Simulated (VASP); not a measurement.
```
NaI
1.0
    0.00000     3.29970     3.29970
    3.29970     0.00000     3.29970
    3.29970     3.29970     0.00000
Na I
1 1
Direct
  0.00000   0.00000   0.00000
  0.50000   0.50000   0.50000
```

The base run (VASP): PBE GGA, plane waves, VASP's PBE PAW potentials (set 64). Settings: 400 eV cut-off, 6×6×6 Γ-centred mesh, Gaussian smearing of 0.050 eV, potentials Na_pv I.

Only the k-point mesh is varied, through its spacing (KSPACING) and its centring (KGAMMA); ΔE counts from the most expensive setting. The base run took about 5 core-seconds. The timings are rough (shared machines, no repeats); factors under 2 mean little.

Pressures at a finite cut-off, here 400 eV, hold a Pulay part, which wasn't tested here.

```tsv
setting	cost over the base run	electronic steps	ΔE (meV/atom)	pressure (GPa)
KGAMMA = .TRUE., KSPACING = 0.6, KPOINTS file removed	within a factor of 2	12	18.0	-0.28
KGAMMA = .FALSE., KSPACING = 0.4, KPOINTS file removed	within a factor of 2	11	0.4	-0.52
KGAMMA = .TRUE., KSPACING = 0.35, KPOINTS file removed	within a factor of 2	11	0.4	-0.52
base run	reference	11	0.1	-0.53
KGAMMA = .FALSE., KSPACING = 0.3, KPOINTS file removed	within a factor of 2	11	0.0	-0.53
KGAMMA = .TRUE., KSPACING = 0.2, KPOINTS file removed	within a factor of 2	11	0.0	-0.53
```

Left out are runs that failed, have no time on record or changed the cell.

The compound is NaI in the rock salt structure. The cell was not relaxed at this level.
